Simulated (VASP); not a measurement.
# SiBBr (R3m) in VASP: notebook

Runs on SiBBr. Level: PBE. Tasks: single point, relaxation of cell and atoms.

Everything below comes from runs of VASP 6.6.1. Logs are shortened: lines on timing, memory, paths and dates and some standing lists are left out, and cuts for length are marked.

**1. Starting point**

Symmetry: R3m, No. 160, trigonal system. The conventional cell has a = 3.515 Å, b = 3.515 Å, c = 15.286 Å, α = 90.00°, β = 90.00°, γ = 120.00°. Si (site symmetry 3m) has 3 B at 2.05 Å as nearest neighbours. B (site symmetry 3m) has 3 Si at 2.05 Å and 1 Br at 2.31 Å as nearest neighbours. Around Br (site symmetry 3m) lie 1 B at 2.31 Å and 1 Si at 2.50 Å.

The cell was built by a generator and needn't be a form met in nature.

**2. Single point, PBE**

INCAR

```
SYSTEM = SiBBr
PREC = Accurate
ENCUT = 520
EDIFF = 1E-6
ISMEAR = 0
SIGMA = 0.1
LREAL = .False.
LASPH = .True.
NELM = 100
ALGO = Fast
ISIF = 2
LWAVE = .False.
LCHARG = .False.
GGA = PE
NBANDS = 14
```

KPOINTS

```
Automatic mesh
0
Gamma
  6 6 6
  0 0 0
```

POSCAR

```
SiBBr
1.0
    1.7573066229      1.0145814537      5.0953270156
   -1.7573066229      1.0145814537      5.0953270156
    0.0000000000     -2.0291629016      5.0953270168
Si B Br
1 1 1
Direct
   -0.0754663106     -0.0754663106     -0.0754663106
    0.6098671755      0.6098671755      0.6098671755
    0.7611778451      0.7611778451      0.7611778451
```

Potentials or basis: VASP PAW PBE potentials, release 64 (Si, B, Br).

The run is started by

```
> cat potpaw_PBE.64/Si/POTCAR potpaw_PBE.64/B/POTCAR potpaw_PBE.64/Br/POTCAR > POTCAR
> mpirun -np 1 vasp_std > vasp.out
```

OUTCAR:

```text
SYSTEM = SiBBr
   PREC = Accurate
   ENCUT = 520
   EDIFF = 1E-6
   ISMEAR = 0
   LREAL = .False.
   LASPH = .True.
   NELM = 100
   ISIF = 2
   GGA = PE

 ion  position               nearest neighbor table
   1  0.925  0.925  0.925-   2 2.05   2 2.05   2 2.05   3 2.50
   2  0.610  0.610  0.610-   1 2.05   1 2.05   1 2.05   3 2.31
   3  0.761  0.761  0.761-   2 2.31   1 2.50

  LATTYP: Found a trigonal (rhomboedric) cell.
 ALAT       =     5.4845108705
 COS(alpha) =     0.7946714766

  Lattice vectors:

 A1 = (   1.7573066229,   1.0145814537,   5.0953270156)
 A2 = (  -1.7573066229,   1.0145814537,   5.0953270156)
 A3 = (   0.0000000000,  -2.0291629016,   5.0953270168)

Analysis of symmetry for initial positions (statically):
=====================================================================
 Subroutine PRICEL returns:
 Original cell was already a primitive cell.

 Routine SETGRP: Setting up the symmetry group for a
 trigonal (rhombohedral) supercell.

 Subroutine GETGRP returns: Found  6 space group operations
 (whereof  6 operations were pure point group operations)
 out of a pool of 12 trial point group operations.

The static configuration has the point symmetry C_3v.

Analysis of symmetry for dynamics (positions and initial velocities):
=====================================================================
 Subroutine PRICEL returns:
 Original cell was already a primitive cell.

 Routine SETGRP: Setting up the symmetry group for a
 trigonal (rhombohedral) supercell.

 Subroutine GETGRP returns: Found  6 space group operations
 (whereof  6 operations were pure point group operations)
 out of a pool of 12 trial point group operations.

The dynamic configuration has the point symmetry C_3v.

 Subroutine INISYM returns: Found  6 space group operations
 (whereof  6 operations are pure point group operations),
 and found     1 'primitive' translations

----------------------------------------------------------------------------------------

                                     Primitive cell

  volume of cell :      54.5077

  direct lattice vectors                    reciprocal lattice vectors
     1.757306623  1.014581454  5.095327016     0.284526328  0.164271352  0.065419419
    -1.757306623  1.014581454  5.095327016    -0.284526328  0.164271352  0.065419419
     0.000000000 -2.029162902  5.095327017     0.000000000 -0.328542704  0.065419419

  length of vectors
     5.484510871  5.484510871  5.484510871     0.334992550  0.334992550  0.334992550

  position of ions in fractional coordinates (direct lattice)
     0.924533689  0.924533689  0.924533689
     0.609867175  0.609867175  0.609867175
     0.761177845  0.761177845  0.761177845

  ion indices of the primitive-cell ions
   primitive index   ion index
                 1           1
                 2           2
                 3           3

----------------------------------------------------------------------------------------

 KPOINTS: Automatic mesh

Automatic generation of k-mesh.
 Grid dimensions read from file:
 generate k-points for:    6    6    6

 Generating k-lattice:

  Cartesian coordinates                     Fractional coordinates (reciprocal lattice)
     0.047421055  0.027378559  0.010903237     0.166666667 -0.000000000  0.000000000
    -0.047421055  0.027378559  0.010903237    -0.000000000  0.166666667  0.000000000
     0.000000000 -0.054757117  0.010903237     0.000000000  0.000000000  0.166666667

  Length of vectors
     0.055832092  0.055832092  0.055832092

  Shift w.r.t. Gamma in fractional coordinates (k-lattice)
     0.000000000  0.000000000  0.000000000

 Subroutine IBZKPT returns following result:
 ===========================================

 Found     32 irreducible k-points:

 Following reciprocal coordinates:
            Coordinates               Weight
  0.000000  0.000000  0.000000      1.000000
  0.166667  0.000000  0.000000      6.000000
  0.333333  0.000000  0.000000      6.000000
  0.500000 -0.000000  0.000000      3.000000
  0.166667  0.166667  0.000000      6.000000
  0.333333  0.166667  0.000000     12.000000
[... 16 lines left out ...]
  0.500000  0.500000  0.166667      6.000000
 -0.333333  0.500000  0.166667     12.000000
 [... further k-points ...]
   k-points           NKPTS =     32   k-points in BZ     NKDIM =     32   number of bands    NBANDS=     14
   number of dos      NEDOS =    301   number of ions     NIONS =      3
   total plane-waves  NPLWV =  74088
   dimension x,y,z NGX =    42 NGY =   42 NGZ =   42
   dimension x,y,z NGXF=    84 NGYF=   84 NGZF=   84
   ions per type =               1   1   1
   NGX,Y,Z   is equivalent  to a cutoff of  12.73, 12.73, 12.73 a.u.
   NGXF,Y,Z  is equivalent  to a cutoff of  25.46, 25.46, 25.46 a.u.
 SYSTEM =  SiBBr
   PREC   = accura    normal or accurate (medium, high low for compatibility)
   ISTART =      0    job   : 0-new  1-cont  2-samecut
   ICHARG =      2    charge: 1-file 2-atom 10-const
   ISPIN  =      1    spin polarized calculation?
   LNONCOLLINEAR =      F non collinear calculations
   LSORBIT =      F    spin-orbit coupling
   LASPH  =      T    aspherical Exc in radial PAW
   ENCUT  =  520.0 eV  38.22 Ry    6.18 a.u.  10.20 10.20 10.20*2*pi/ulx,y,z
   NELM   =    100;   NELMIN=  2; NELMDL= -5     # of ELM steps
   EDIFF  = 0.1E-05   stopping-criterion for ELM
[... 8 lines left out ...]
   TEBEG  =    0.0;   TEEND  =   0.0 temperature during run
   PSTRESS=    0.0 pullay stress
   NELECT =      14.0000    total number of electrons
   NUPDOWN=      -1.0000    fix difference up-down
   EMIN   =  10.00;   EMAX   =-10.00  energy-range for DOS
   EFERMI =   0.00;   METHOD = LEGACY
   ISMEAR =     0;   SIGMA  =   0.10  broadening in eV -4-tet -1-fermi 0-gaus
   EFERMI_NEDOS =   21; number of points for ismear=-14 and -15
   IALGO  =     68    algorithm
   IMIX   =      4    mixing-type and parameters
     AMIX     =   0.40;   BMIX     =  1.00
     AMIX_MAG =   1.60;   BMIX_MAG =  1.00
  volume/ion in A,a.u.               =      18.17       122.61
  Fermi-wavevector in a.u.,A,eV,Ry     =   1.040635  1.966514 14.734025  1.082920
  Thomas-Fermi vector in A             =   2.175219
   LORBIT       =      0    0 simple, 1 ext, 2 COOP (PROOUT), +10 PAW based schemes
   GGA     = PE    functional components
   LHFCALC =     F    Hartree Fock is set to
   AEXX    =    0.0000 exact exchange contribution
   IVDW    =     0    specifies the selected vdW correction
   LEPSILON=     F    determine dielectric tensor
   LRPA    =     F    only Hartree local field effects (RPA)
 non-spin polarized calculation
 RMM-DIIS sequential band-by-band and
 Gauss-broadening in eV      SIGMA  =   0.10
  energy-cutoff  :      520.00
  volume of cell :       54.51
 maximum number of plane-waves:      1501
 NGX is ok and might be reduce to    42
   NGX = 21   NGY = 21   NGZ = 21

 number of electron      14.0000000 magnetization

 Free energy of the ion-electron system (eV)
  ---------------------------------------------------
  ext. energy  EPLUGINS =         0.00000000
  ---------------------------------------------------
  free energy    TOTEN  =       -13.16446423 eV

  energy without entropy =      -13.16071138  energy(sigma->0) =      -13.16258781

 E-fermi :   4.1394     XC(G=0):  -9.5744

 val. band max:        4.1167961770   @ k =   0.1667   0.1667   0.1667
 cond. band min:       4.2171328950   @ k =   0.5000   0.5000   0.1667
 fundamental gap:      0.1003367180
 Fermi energy:         4.1394155960

 k-point     1 :       0.0000    0.0000    0.0000
  band No.  band energies     occupation
      1     -11.8540      2.00000
      2      -5.7607      2.00000
      3      -2.7577      2.00000
      4       2.8881      2.00000
      5       2.8881      2.00000
      6       3.8929      1.99951
      7       3.8929      1.99951
      8       6.8647      0.00000
      9       9.0450      0.00000
     10       9.5396      0.00000
     11       9.5396      0.00000
     12      10.3064      0.00000
     13      12.2206      0.00000
     14      15.2796      0.00000

 k-point     2 :       0.1667    0.0000    0.0000
  band No.  band energies     occupation
      1     -11.6819      2.00000
      2      -5.5039      2.00000
      3      -2.4702      2.00000
      4       1.4714      2.00000
      5       2.6249      2.00000
      6       2.6969      2.00000
      7       3.4243      2.00000
      8       7.1041      0.00000
      9       9.0844      0.00000
     10       9.4065      0.00000
     11      10.7226      0.00000
     12      11.0877      0.00000
     13      12.3891      0.00000
     14      13.5961      0.00000

 k-point     3 :       0.3333    0.0000    0.0000
  band No.  band energies     occupation
      1     -11.3021      2.00000
      2      -4.7167      2.00000
      3      -2.1083      2.00000
      4      -0.7173      2.00000
      5       1.4120      2.00000
      6       2.1836      2.00000
      7       2.7131      2.00000
      8       6.3739      0.00000
      9       7.7546      0.00000
     10       9.4926      0.00000
     11      10.7005      0.00000
     12      12.7959      0.00000
     13      13.2568      0.00000
     14      13.8803      0.00000

 k-point     4 :       0.5000   -0.0000    0.0000
  band No.  band energies     occupation
      1     -11.0899      2.00000
      2      -3.5372      2.00000
      3      -3.2115      2.00000
      4      -1.2172      2.00000
      5       1.1524      2.00000
      6       2.0013      2.00000
      7       2.4125      2.00000
      8       5.7311      0.00000
      9       7.0202      0.00000
     10       9.4925      0.00000
     11      10.1766      0.00000
     12      12.6875      0.00000
     13      14.3720      0.00000
     14      15.0873      0.00000

 k-point     5 :       0.1667    0.1667    0.0000
  band No.  band energies     occupation
      1     -11.6692      2.00000
      2      -5.6658      2.00000
      3      -2.2018      2.00000
      4       1.7686      2.00000
      5       2.3085      2.00000
      6       2.3301      2.00000
      7       3.8521      1.99995
      8       6.9024      0.00000
      9       8.4589      0.00000
     10       9.9277      0.00000
     11      10.6676      0.00000
[... 276 lines left out ...]
 k-point    22 :      -0.1667    0.3333    0.1667
  band No.  band energies     occupation
      1     -11.0859      2.00000
      2      -4.0958      2.00000
      3      -2.4897      2.00000
      4      -0.0707      2.00000
      5       0.1151      2.00000
      6       0.7661      2.00000
      7       2.4805      2.00000
      8       6.3865      0.00000
      9       8.3065      0.00000
     10       9.2317      0.00000
     11      11.0031      0.00000
     12      12.9562      0.00000
     13      13.4261      0.00000
     14      14.4039      0.00000

 k-point    23 :       0.5000    0.5000    0.1667
  band No.  band energies     occupation
      1     -11.2224      2.00000
      2      -5.6246      2.00000
      3      -0.9437      2.00000
      4       0.0055      2.00000
      5       1.4786      2.00000
      6       1.6206      2.00000
      7       3.8323      1.99999
      8       4.2171      0.27173
      9       7.1795      0.00000
     10       9.6687      0.00000
     11      11.9355      0.00000
     12      12.3703      0.00000
     13      12.8877      0.00000
     14      14.2776      0.00000

 k-point    24 :      -0.3333    0.5000    0.1667
  band No.  band energies     occupation
      1     -11.0447      2.00000
      2      -4.7981      2.00000
      3      -1.7913      2.00000
      4      -0.0259      2.00000
      5       0.3523      2.00000
      6       1.0922      2.00000
      7       2.7902      2.00000
      8       4.8541      0.00000
      9       8.6633      0.00000
     10       9.1425      0.00000
     11      10.7775      0.00000
     12      12.2965      0.00000
     13      13.7664      0.00000
     14      14.6771      0.00000

 [... further k-points ...]

------------------------ aborting loop because EDIFF is reached ----------------------------------------

  FORCE on cell =-STRESS in cart. coord.  units (eV):
  Direction    XX          YY          ZZ          XY          YZ          ZX
  --------------------------------------------------------------------------------------
  -------------------------------------------------------------------------------------
  Total       -0.0184357     -0.0184357     -0.0086788      0.0000000      0.0000000     -0.0000000
  in kB       -0.5418926     -0.5418926     -0.2551025      0.0000000      0.0000000     -0.0000000
  external PRESSURE =      -0.4462959 kB  Pullay stress =       0.0000000 kB

 VOLUME and BASIS-vectors are now :
 -----------------------------------------------------------------------------
  energy-cutoff  :      520.00
  volume of cell :       54.51
      direct lattice vectors                 reciprocal lattice vectors
     1.757306623  1.014581454  5.095327016     0.284526328  0.164271352  0.065419419
    -1.757306623  1.014581454  5.095327016    -0.284526328  0.164271352  0.065419419
     0.000000000 -2.029162902  5.095327017     0.000000000 -0.328542704  0.065419419

 POSITION                                       TOTAL-FORCE (eV/Angst)
 -----------------------------------------------------------------------------------
      0.00000      0.00000     14.13240         0.000000      0.000000      0.017815
      0.00000      0.00000      9.32242         0.000000     -0.000000     -0.015681
      0.00000      0.00000     11.63535         0.000000     -0.000000     -0.002133
 -----------------------------------------------------------------------------------
    total drift:                               -0.000000      0.000000      0.000087

  FREE ENERGIE OF THE ION-ELECTRON SYSTEM (eV)
  ---------------------------------------------------
  free  energy   TOTEN  =       -13.1644642337 eV

  energy  without entropy=      -13.1607113823  energy(sigma->0) =      -13.16258781
```

Wall time 94 s (1 thread of Intel Xeon Platinum 8375C at 2.90GHz (Ice Lake), shared host); peak memory 0.26 GiB.

What came out:

| Quantity | Value |
| --- | --- |
| Free energy | -13.1645 eV |
| Pressure | 0.0 GPa |
| Largest force | 0.018 eV/Å |
| Band gap on the k mesh | none (metal or under the smearing width) |

Forces in eV/Å, atoms in the order of the input:
```
Si   0.000  0.000  0.018
B    0.000  0.000 -0.016
Br   0.000  0.000 -0.002
```

**3. Relaxation of cell and atoms, PBE**

This run uses another cell than the first one, of 15.62 Å³/atom, 0.860 times its volume.

INCAR

```
  PREC = Accurate
  ENCUT = 600
  EDIFF = 1E-6
  ISMEAR = 0
  SIGMA = 0.1
  LREAL = False
  LASPH = True
  NELM = 100
  ALGO = Normal
  ISIF = 3
  LWAVE = False
  LCHARG = False
  GGA = PE
  IBRION = 2
  NSW = 90
  EDIFFG = -0.04
```

KPOINTS

```
regular mesh
0
Gamma
  6 6 6
```

POSCAR

```
SiBBr
1.0
    1.7702923000      1.0220787400      4.3170337600
   -1.7702923000      1.0220787400      4.3170337600
    0.0000000000     -2.0441574700      4.3170337600
Si B Br
1 1 1
Direct
    0.0000000000      0.0000000000      0.0000000000
    0.5163071300      0.5163071300      0.5163071300
    0.7792715800      0.7792715800      0.7792715800
```

Potentials or basis: VASP PAW PBE potentials, release 64 (Si, B, Br).

The run is started by

```
> cat potpaw_PBE.64/Si/POTCAR potpaw_PBE.64/B/POTCAR potpaw_PBE.64/Br/POTCAR > POTCAR
> mpirun -np 1 vasp_std > vasp.out
```

Wall time 10 min (1 thread of Intel Xeon Platinum 8375C at 2.90GHz (Ice Lake), shared host); peak memory 0.26 GiB.

It converged, with:

```
Free energy                            : -13.1641 eV
Relaxed volume                         : 18.18 Å³/atom
Relaxed cell                           : a = 5.489 Å, b = 5.489 Å, c = 5.489 Å, α = 37.33°, β = 37.33°, γ = 37.33°
Space group after relaxing (to 0.05 Å) : R3m (No. 160)
Energy gained by relaxing              : 1872.5 meV/atom
Ionic steps                            : 20
Pressure after relaxing                : -0.1 GPa
Largest force after relaxing           : 0.035 eV/Å
Band gap on the k mesh                 : none (metal or under the smearing width)
```

Forces on the atoms (eV/Å):
```
Si   0.000  0.000 -0.035
B    0.000  0.000  0.012
Br   0.000  0.000  0.023
```

Stress tensor (GPa, compression positive):
```
 0.04  0.00  0.00
 0.00  0.04  0.00
 0.00  0.00 -0.29
```

The path:
```
step  energy change (eV)  largest force (eV/Å)  pressure (GPa)  volume (Å³)
   1              0.0000                2.6951           14.96        46.87
   2             -0.9630                1.8444           -0.75        57.45
   3             -1.0588                1.6309           -4.15        62.52
   4             -1.5700                2.0915           -5.78        60.31
   5             -2.7076                2.3046           -7.36        55.83
   6             -3.4222                0.5276           21.11        46.55
   7             -3.6991                2.0747           -0.17        50.98
   8             -3.7697                1.6798            5.10        49.54
   9             -3.9761                1.4289            8.36        49.42
  10             -4.3700                0.8647           16.75        49.05
  11             -4.7436                0.5570           11.73        48.31
  12             -4.8645                3.0409            0.71        52.94
  13             -4.9796                1.9511            3.72        51.01
  14             -5.2632                1.5299            2.39        52.15
  15             -5.6088                0.1616           -1.33        55.47
  16             -5.6115                0.1857           -1.03        55.19
  17             -5.6160                0.1107           -0.02        54.48
  18             -5.6161                0.1063            0.21        54.32
  19             -5.6169                0.0765            0.10        54.39
  20             -5.6175                0.0353           -0.07        54.53
```

Final structure:
```xyz
3
Lattice="1.7567 1.0142 5.1008 -1.7567 1.0142 5.1008 0.0000 -2.0285 5.1008" Properties=species:S:1:pos:R:3 pbc="T T T"
Si    0.0000    0.0000   14.1530
B     0.0000    0.0000    9.3309
Br    0.0000    0.0000   11.6440
```

Levels at points of the mesh, in eV from the Fermi level:
```tsv
k point	band 3	band 4	band 5	band 6	band 7	band 8	band 9	band 10	band 11
(0.00, 0.00, 0.00)	-6.87	-1.24	-1.24	-0.24	-0.24	2.72	4.92	5.40	5.40
(0.50, 0.00, 0.00)	-7.35	-5.33	-2.98	-2.14	-1.71	1.60	2.88	5.32	6.05
(0.50, 0.50, 0.00)	-6.35	-4.83	-2.91	-2.78	-0.50	0.37	2.67	5.60	8.11
(0.50, 0.50, 0.50)	-3.15	-1.67	-1.67	-1.39	0.51	0.51	3.63	5.07	5.07
```

Caveat: the volume moved by over 15 % at a fixed basis, so the end points are rough.
